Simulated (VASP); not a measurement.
Calculation: PBEsol GGA, VASP's PBE PAW potentials (set 64) (plane waves; VASP 6.6.1).

VASP input:

INCAR:
```
LREAL = .FALSE.   # projection in real space or not
DIPOL = 0.5 0.5 0.5
LCHARG = .FALSE.
IDIPOL = 3
LMAXMIX = 4
ISMEAR = 0   # Gaussian
ALGO = Normal   # blocked Davidson
NELM = 100
LASPH = .TRUE.
ISPIN = 2   # spin-polarised
SIGMA = 0.136   # width (eV)
LWAVE = .FALSE.
LORBIT = 11   # lm-projected
ISIF = 2   # forces and stress, cell fixed
LDIPOL = .TRUE.
GGA = PS   # PBEsol
SYSTEM = AlNi3
ENCUT = 300
EDIFF = 1E-6   # SCF stop (eV)
PREC = Accurate
```

**POSCAR**
```
AlNi3
1
    3.4878200000     0.0000000000     0.0000000000
    0.0000000000     4.9325220000     0.0000000000
    0.0000000000     0.0000000000    16.2279000000
Al Ni
3 9
Direct
  0.0000000000   0.6250000000   0.3848620000
  0.0000000000   0.1250000000   0.5383750000
  0.0000000000   0.6250000000   0.6918890000
  0.5000000000   0.3750000000   0.3081110000
  0.0000000000   0.1250000000   0.3848620000
  0.5000000000   0.8750000000   0.3081110000
  0.5000000000   0.8750000000   0.4616190000
  0.0000000000   0.6250000000   0.5383750000
  0.5000000000   0.3750000000   0.4616190000
  0.5000000000   0.3750000000   0.6151320000
  0.0000000000   0.1250000000   0.6918890000
  0.5000000000   0.8750000000   0.6151320000
```

**KPOINTS**
```
kpoints
0
G
  7 5 1
```

POTCAR, in this order: Al Ni (PBE.64 set). Program: vasp_std. The INCAR's line for the spin-polarised start is left out here.

What VASP printed:

File OUTCAR:
```
 ion  position               nearest neighbor table
   1  0.000  0.625  0.385-   5 2.47   5 2.47   6 2.47   4 2.47   4 2.47   6 2.47   9 2.47   7 2.47
                             7 2.47   9 2.47   8 2.49
   2  0.000  0.125  0.538-   8 2.47   8 2.47   9 2.47   7 2.47   7 2.47   9 2.47  12 2.47  10 2.47
                            10 2.47  12 2.47   5 2.49  11 2.49
   3  0.000  0.625  0.692-  11 2.47  11 2.47  12 2.47  10 2.47  10 2.47  12 2.47   8 2.49
   4  0.500  0.375  0.308-   6 2.47   6 2.47   1 2.47   5 2.47   1 2.47   5 2.47   9 2.49
   5  0.000  0.125  0.385-   1 2.47   1 2.47   6 2.47   4 2.47   4 2.47   6 2.47   9 2.47   7 2.47
                             7 2.47   9 2.47   2 2.49
   6  0.500  0.875  0.308-   4 2.47   4 2.47   5 2.47   1 2.47   1 2.47   5 2.47   7 2.49
   7  0.500  0.875  0.462-   9 2.47   9 2.47   2 2.47   8 2.47   2 2.47   8 2.47   1 2.47   5 2.47
                             5 2.47   1 2.47   6 2.49  12 2.49
   8  0.000  0.625  0.538-   2 2.47   2 2.47   9 2.47   7 2.47   7 2.47   9 2.47  12 2.47  10 2.47
                            10 2.47  12 2.47   1 2.49   3 2.49
   9  0.500  0.375  0.462-   7 2.47   7 2.47   8 2.47   2 2.47   2 2.47   8 2.47   1 2.47   5 2.47
                             5 2.47   1 2.47   4 2.49  10 2.49
  10  0.500  0.375  0.615-  12 2.47  12 2.47   8 2.47  11 2.47   2 2.47   3 2.47   2 2.47   3 2.47
                             8 2.47  11 2.47   9 2.49
  11  0.000  0.125  0.692-   3 2.47   3 2.47  12 2.47  10 2.47  10 2.47  12 2.47   2 2.49
  12  0.500  0.875  0.615-  10 2.47  10 2.47   8 2.47   2 2.47  11 2.47   3 2.47   2 2.47   3 2.47
                             8 2.47  11 2.47   7 2.49
  LATTYP: Found a simple orthorhombic cell.
 ALAT       =     3.4878200000
 B/A-ratio  =     1.4142134629
 C/A-ratio  =     4.6527343728
 Subroutine PRICEL returns:
 Original cell was already a primitive cell.
 Subroutine GETGRP returns: Found  4 space group operations
The static configuration has the point symmetry C_1h.
 The point group associated with its full space group is C_2v.
The dynamic configuration has the point symmetry C_1h.
 Subroutine GETGRP returns: Found  2 space group operations
The overall configuration has the point symmetry C_1h.
 Subroutine INISYM returns: Found  2 space group operations
 Subroutine IBZKPT returns following result:
 Found     12 irreducible k-points:

 Following reciprocal coordinates:
            Coordinates               Weight
  0.000000  0.000000  0.000000      1.000000
  0.142857  0.000000  0.000000      2.000000
  0.285714  0.000000  0.000000      2.000000
  0.428571  0.000000  0.000000      2.000000
  0.000000  0.200000  0.000000      2.000000
  0.142857  0.200000  0.000000      4.000000
  0.285714  0.200000  0.000000      4.000000
  0.428571  0.200000  0.000000      4.000000
  0.000000  0.400000  0.000000      2.000000
  0.142857  0.400000  0.000000      4.000000
  0.285714  0.400000  0.000000      4.000000
  0.428571  0.400000  0.000000      4.000000
   k-points           NKPTS =     12   k-points in BZ     NKDIM =     12   number of bands    NBANDS=     60
   number of dos      NEDOS =    301   number of ions     NIONS =     12
   total plane-waves  NPLWV =  53760
   dimension x,y,z NGX =    20 NGY =   28 NGZ =   96
   dimension x,y,z NGXF=    40 NGYF=   56 NGZF=  192
   ions per type =               3   9
   PREC   = accura    normal or accurate (medium, high low for compatibility)
   ISTART =      0    job   : 0-new  1-cont  2-samecut
   ICHARG =      2    charge: 1-file 2-atom 10-const
   ISPIN  =      2    spin polarized calculation?
   LNONCOLLINEAR =      F non collinear calculations
   LSORBIT =      F    spin-orbit coupling
   INIWAV =      1    electr: 0-lowe 1-rand  2-diag
   ENCUT  =  300.0 eV  22.05 Ry    4.70 a.u.   4.93  6.97 22.92*2*pi/ulx,y,z
   NELM   =    100;   NELMIN=  2; NELMDL= -5     # of ELM steps
   EDIFF  = 0.1E-05   stopping-criterion for ELM
   LREAL  =      F    real-space projection
   NLSPLINE    = F    spline interpolate recip. space projectors
   LMAXMIX     =    4 max onsite mixed and CHGCAR
   VOSKOWN=      0    Vosko Wilk Nusair interpolation
   EDIFFG = 0.1E-04   stopping-criterion for IOM
   NSW    =      0    number of steps for IOM
   NBLOCK =      1;   KBLOCK =      1    inner block; outer block
   IBRION =     -1    ionic relax: 0-MD 1-quasi-New 2-CG
...
```

File OSZICAR:
```
       N       E                     dE             d eps       ncg     rms          rms(c)
DAV:   1     0.571742093593E+03    0.57174E+03   -0.31696E+04  2888   0.119E+03
DAV:   2    -0.297161815401E+02   -0.60146E+03   -0.57994E+03  2888   0.325E+02
DAV:   3    -0.771245564566E+02   -0.47408E+02   -0.44925E+02  3056   0.124E+02
DAV:   4    -0.785101229181E+02   -0.13856E+01   -0.13666E+01  3280   0.208E+01
DAV:   5    -0.785573206560E+02   -0.47198E-01   -0.47129E-01  3756   0.318E+00    0.409E+01
DAV:   6    -0.113192751472E+03   -0.34635E+02   -0.31525E+02  3744   0.291E+02    0.702E+01
DAV:   7    -0.906023113929E+02    0.22590E+02   -0.16657E+02  3956   0.171E+02    0.492E+01
DAV:   8    -0.773953015103E+02    0.13207E+02   -0.88562E+01  3732   0.139E+02    0.389E+01
DAV:   9    -0.763795663294E+02    0.10157E+01   -0.87246E+01  3920   0.113E+02    0.315E+01
DAV:  10    -0.708404648237E+02    0.55391E+01   -0.38521E+01  4496   0.958E+01    0.207E+01
DAV:  11    -0.678282212574E+02    0.30122E+01   -0.11463E+01  4188   0.740E+01    0.139E+01
DAV:  12    -0.678073120567E+02    0.20909E-01   -0.86189E+00  3876   0.523E+01    0.119E+01
DAV:  13    -0.675493209360E+02    0.25799E+00   -0.38693E+00  3612   0.359E+01    0.990E+00
DAV:  14    -0.675000262286E+02    0.49295E-01   -0.38055E+00  3384   0.263E+01    0.839E+00
DAV:  15    -0.674107265902E+02    0.89300E-01   -0.12308E+00  3528   0.209E+01    0.722E+00
DAV:  16    -0.671806860231E+02    0.23004E+00   -0.52166E-01  3376   0.129E+01    0.389E+00
DAV:  17    -0.671623760688E+02    0.18310E-01   -0.26747E-01  3720   0.102E+01    0.331E+00
DAV:  18    -0.671515439285E+02    0.10832E-01   -0.17168E-01  3792   0.746E+00    0.252E+00
DAV:  19    -0.671811178406E+02   -0.29574E-01   -0.14978E-01  3508   0.757E+00    0.257E+00
DAV:  20    -0.671982147550E+02   -0.17097E-01   -0.11484E-01  3404   0.614E+00    0.220E+00
DAV:  21    -0.671941981372E+02    0.40166E-02   -0.60559E-02  3716   0.348E+00    0.134E+00
DAV:  22    -0.671990480071E+02   -0.48499E-02   -0.13073E-02  3016   0.732E-01    0.132E+00
DAV:  23    -0.671963289776E+02    0.27190E-02   -0.14082E-03  3636   0.507E-01    0.137E+00
DAV:  24    -0.671962798107E+02    0.49167E-04   -0.27903E-04  3148   0.126E-01    0.136E+00
DAV:  25    -0.671946434418E+02    0.16364E-02   -0.48927E-04  3100   0.282E-01    0.132E+00
DAV:  26    -0.671917561743E+02    0.28873E-02   -0.16691E-03  3248   0.430E-01    0.135E+00
DAV:  27    -0.671835877509E+02    0.81684E-02   -0.65887E-03  3116   0.648E-01    0.139E+00
DAV:  28    -0.671651923887E+02    0.18395E-01   -0.24517E-02  3368   0.171E+00    0.121E+00
DAV:  29    -0.671689908475E+02   -0.37985E-02   -0.85191E-03  3604   0.976E-01    0.115E+00
DAV:  30    -0.671767583734E+02   -0.77675E-02   -0.82892E-03  3108   0.122E+00    0.871E-01
DAV:  31    -0.671764874371E+02    0.27094E-03   -0.75932E-03  3332   0.970E-01    0.830E-01
DAV:  32    -0.671830742601E+02   -0.65868E-02   -0.34849E-03  3184   0.469E-01    0.750E-01
DAV:  33    -0.671867550009E+02   -0.36807E-02   -0.21425E-03  3084   0.338E-01    0.678E-01
DAV:  34    -0.671884808408E+02   -0.17258E-02   -0.13914E-03  2976   0.351E-01    0.542E-01
DAV:  35    -0.671901782540E+02   -0.16974E-02   -0.75173E-04  3264   0.202E-01    0.484E-01
DAV:  36    -0.671917583400E+02   -0.15801E-02   -0.10994E-03  2924   0.254E-01    0.338E-01
DAV:  37    -0.671919898491E+02   -0.23151E-03   -0.18564E-04  3188   0.103E-01    0.279E-01
DAV:  38    -0.671920564694E+02   -0.66620E-04   -0.57316E-05  3316   0.619E-02    0.230E-01
DAV:  39    -0.671920797432E+02   -0.23274E-04   -0.39940E-05  3308   0.501E-02    0.194E-01
DAV:  40    -0.671921019764E+02   -0.22233E-04   -0.12011E-04  3156   0.107E-01    0.123E-01
DAV:  41    -0.671921750037E+02   -0.73027E-04   -0.15413E-04  3332   0.106E-01    0.579E-02
DAV:  42    -0.671922911816E+02   -0.11618E-03   -0.56200E-05  3180   0.527E-02    0.277E-02
DAV:  43    -0.671923810589E+02   -0.89877E-04   -0.15131E-05  3084   0.264E-02    0.203E-02
DAV:  44    -0.671925449775E+02   -0.16392E-03   -0.20427E-05  2884   0.380E-02    0.229E-02
DAV:  45    -0.671926085351E+02   -0.63558E-04   -0.85077E-06  2948   0.181E-02    0.244E-02
DAV:  46    -0.671927250476E+02   -0.11651E-03   -0.39047E-05  3256   0.512E-02    0.409E-02
DAV:  47    -0.671927519807E+02   -0.26933E-04   -0.25551E-05  3272   0.383E-02    0.472E-02
DAV:  48    -0.671927822028E+02   -0.30222E-04   -0.16550E-05  3100   0.363E-02    0.396E-02
DAV:  49    -0.671927630997E+02    0.19103E-04   -0.23842E-05  3428   0.474E-02    0.442E-02
DAV:  50    -0.671927718776E+02   -0.87778E-05   -0.83481E-06  2888   0.253E-02    0.388E-02
DAV:  51    -0.671927925001E+02   -0.20623E-04   -0.14601E-05  3084   0.392E-02    0.266E-02
DAV:  52    -0.671927945936E+02   -0.20934E-05   -0.11136E-05  3168   0.347E-02    0.109E-02
DAV:  53    -0.671927963893E+02   -0.17958E-05   -0.24632E-06  1880   0.139E-02    0.998E-03
DAV:  54    -0.671927965675E+02   -0.17812E-06   -0.12213E-06  1848   0.984E-03
   1 F= -.67192797E+02 E0= -.67112191E+02  d E =-.161211E+00  mag=    -0.0010
```

### OUTCAR
```
------------------------ aborting loop because EDIFF is reached ----------------------------------------
  FORCE on cell =-STRESS in cart. coord.  units (eV):
  Direction    XX          YY          ZZ          XY          YZ          ZX
  --------------------------------------------------------------------------------------
  Total       -4.5831543     -2.6051030     -3.0073364      0.0000000     -0.0000037      0.0000000
  in kB      -26.3020526    -14.9503053    -17.2586640      0.0000000     -0.0000214      0.0000000
  external PRESSURE =     -19.5036739 kB  Pullay stress =       0.0000000 kB
  volume of cell :      279.18
      direct lattice vectors                 reciprocal lattice vectors
     3.487820000  0.000000000  0.000000000     0.286712044  0.000000000  0.000000000
     0.000000000  4.932522000  0.000000000     0.000000000  0.202736045  0.000000000
     0.000000000  0.000000000 16.227900000     0.000000000  0.000000000  0.061622268
 POSITION                                       TOTAL-FORCE (eV/Angst)
 -----------------------------------------------------------------------------------
      0.00000      3.08283      6.24550         0.000000      0.000020     -0.495068
      0.00000      0.61657      8.73670         0.000000     -0.000065      0.090392
      0.00000      3.08283     11.22791         0.000000      0.000013     -0.321674
      1.74391      1.84970      4.99999         0.000000     -0.002892      0.641557
      0.00000      0.61657      6.24550         0.000000     -0.000011     -0.578747
      1.74391      4.31596      4.99999         0.000000      0.002910      0.641554
      1.74391      4.31596      7.49111         0.000000     -0.070411     -0.140952
      0.00000      3.08283      8.73670         0.000000      0.000021     -0.073623
      1.74391      1.84970      7.49111         0.000000      0.070409     -0.140987
      1.74391      1.84970      9.98230         0.000000      0.085194      0.467637
      0.00000      0.61657     11.22791         0.000000      0.000000     -0.557673
      1.74391      4.31596      9.98230         0.000000     -0.085189      0.467585
 -----------------------------------------------------------------------------------
    total drift:                               -0.000000     -0.000015      0.000285
  FREE ENERGIE OF THE ION-ELECTRON SYSTEM (eV)
  ---------------------------------------------------
  free  energy   TOTEN  =       -67.1927965675 eV

  energy  without entropy=      -67.0315855806  energy(sigma->0) =      -67.11219107

 total charge

# of ion       s       p       d       tot
------------------------------------------
    1        0.412   0.414   0.000   0.826
    2        0.409   0.420   0.000   0.829
    3        0.455   0.339   0.000   0.794
    4        0.470   0.312   8.401   9.183
    5        0.508   0.519   8.370   9.396
    6        0.470   0.312   8.401   9.183
    7        0.516   0.562   8.398   9.477
    8        0.519   0.567   8.397   9.482
    9        0.516   0.562   8.398   9.477
   10        0.515   0.537   8.386   9.439
   11        0.474   0.345   8.402   9.220
   12        0.515   0.537   8.387   9.439
--------------------------------------------------
tot          5.778   5.427  75.539  86.744

 magnetization (x)

# of ion       s       p       d       tot
------------------------------------------
    1        0.000   0.000   0.000   0.000
    2        0.000   0.000   0.000   0.000
    3        0.000   0.000   0.000   0.000
    4       -0.000  -0.000  -0.000  -0.000
    5       -0.000  -0.000  -0.000  -0.000
    6       -0.000  -0.000   0.000   0.000
    7        0.000   0.000  -0.000  -0.000
    8        0.000   0.000  -0.000  -0.000
    9        0.000   0.000  -0.000  -0.000
   10       -0.000   0.000  -0.000  -0.000
   11       -0.000  -0.000  -0.001  -0.001
   12       -0.000   0.000  -0.000  -0.000
--------------------------------------------------
tot          0.000   0.000  -0.003  -0.003
```
(Selected blocks of OUTCAR.)

At this cut-off the stress carries a Pulay error, which pulls relaxed volumes low. The cell holds a wide vacuum, so values per volume refer to the whole cell. The nickel moments started opposed, at +2 and −2 μB, and fell to zero. This run alone doesn't show that the non-magnetic state is the ground state: parallel starting moments could end in a ferromagnetic state of lower energy.

The cell is an unrelaxed slab of L1₂-ordered Ni₃Al with vacuum.
